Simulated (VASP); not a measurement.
A cell of TiSe2 (1T layered) near its PBE equilibrium:

```
TiSe2
1.0
    1.77011    -3.06592     0.00000
    1.77011     3.06592     0.00000
    0.00000     0.00000     6.55909
Ti Se
1 2
Direct
  0.00000   0.00000   0.00000
  0.33333   0.66667   0.23619
  0.66667   0.33333   0.76381
```

Method: PBE GGA, VASP's PBE PAW potentials (set 64) (plane waves; VASP 6.6.1).

Without a dispersion term in the relaxation, distances and binding between the weakly bound layers, chains or molecules are unreliable, and so is what depends on them.

| run | ΔE (meV/atom) | σxx | σyy | σzz | largest shear component, with its sign (GPa) |
|---|---|---|---|---|---|
| as it is | 0.0 | 0.16 | 0.16 | -0.03 | 0.00 |
| after one change | 0.3 | -0.69 | -0.69 | -0.53 | 0.00 |
Stress is in GPa, positive when the cell is compressed. The atoms keep their fractional coordinates and aren't relaxed after the change.

### Question
Which change was made?
A) biaxial strain of +1.0 % in the xy plane
B) biaxial strain of +0.5 % in the xy plane
C) uniaxial strain of -1.5 % along z

### Answer
B, biaxial strain of +0.5 % in the xy plane

The compound is TiSe2 in the 1T layered structure.
